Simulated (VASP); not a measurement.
OSZICAR of a VASP run on CsSbF₆ (space group R-3):

**OSZICAR**
```
       N       E                     dE             d eps       ncg     rms          rms(c)
DAV:   1     0.423136857752E+03    0.42314E+03   -0.25672E+04  1534   0.125E+03
DAV:   2    -0.164132772602E+02   -0.43955E+03   -0.43381E+03  1902   0.324E+02
DAV:   3    -0.444323575990E+02   -0.28019E+02   -0.27955E+02  1795   0.966E+01
DAV:   4    -0.447462782153E+02   -0.31392E+00   -0.31360E+00  1883   0.111E+01
DAV:   5    -0.447520676122E+02   -0.57894E-02   -0.57875E-02  1804   0.143E+00    0.151E+01
DAV:   6    -0.406878623360E+02    0.40642E+01   -0.16484E+01  1756   0.249E+01    0.801E+00
DAV:   7    -0.405500022266E+02    0.13786E+00   -0.91813E-01  1836   0.538E+00    0.284E+00
DAV:   8    -0.404769105592E+02    0.73092E-01   -0.72708E-02  1931   0.211E+00    0.100E+00
DAV:   9    -0.404676886425E+02    0.92219E-02   -0.17792E-02  1948   0.917E-01    0.211E-01
DAV:  10    -0.404674847621E+02    0.20388E-03   -0.28105E-03  1883   0.355E-01    0.152E-01
DAV:  11    -0.404674894382E+02   -0.46761E-05   -0.28751E-04  1836   0.113E-01    0.630E-02
DAV:  12    -0.404674916718E+02   -0.22336E-05   -0.19436E-05  1931   0.326E-02    0.127E-02
DAV:  13    -0.404674928237E+02   -0.11519E-05   -0.39415E-06  1684   0.115E-02    0.692E-03
DAV:  14    -0.404674926972E+02    0.12644E-06   -0.35700E-07  1100   0.482E-03
   1 F= -.40467493E+02 E0= -.40467493E+02  d E =-.226937E-59
```

**Question.** Which electronic solver shows in the log?

**Answer.** It is blocked Davidson (ALGO = Normal, or the opening steps of other solvers). The INCAR had ALGO = Normal.

**Question.** Can the final energy be trusted as converged?

**Answer.** The calculation finished and met its thresholds. It stopped with EDIFF = 1E-6, NELM = 100 (LDA (Ceperley-Alder, Perdew-Zunger), plane waves, VASP's LDA PAW potentials (set 64)).

The structure comes from a computed database's CsSbF6 entry (R-3); how it stands against other phases isn't given here. The cell was not relaxed at this level.
